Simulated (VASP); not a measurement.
Given:

```xyz
2
Lattice="0.0000 2.4677 2.4677 2.4677 0.0000 2.4677 2.4677 2.4677 0.0000" Properties=species:S:1:pos:R:3 pbc="T T T"
Eu     0.0000     0.0000     0.0000
O      2.4677     2.4677     2.4677
```

Method: r2SCAN meta-GGA, VASP's PBE PAW potentials (set 64) (plane waves; VASP). Settings: 600 eV cut-off, 8×8×8 Γ-centred mesh, Gaussian smearing of 0.050 eV, potentials Eu_2 O.

The 4f electrons are frozen in the core of the lanthanide potential, so 4f levels, which can set the real gap, and their magnetism are missing. Energy and stress use the plane-wave basis of the starting cell.

Problem. The ions, cell shape and volume at an external pressure of 15.0 GPa are relaxed. Predict the relaxed structure.

Solution. 
```xyz
2
Lattice="0.0000 2.3892 2.3892 2.3892 0.0000 2.3892 2.3892 2.3892 0.0000" Properties=species:S:1:pos:R:3 pbc="T T T"
Eu     2.3892     4.7785     2.3892
O      2.3892     2.3892     2.3892
```
Space group Fm-3m (225), at a tolerance of 0.03 Å.

Problem. How do energy and volume change from the first to the last step?

Solution. The energy (σ→0) changes by +59.3 meV/atom and the volume by -9.2 %, in 4 ionic steps.

The compound is EuO in the rock salt structure. This run relaxes it under an external pressure of 15 GPa. Symmetry was kept, so distortions that lower it aren't found.
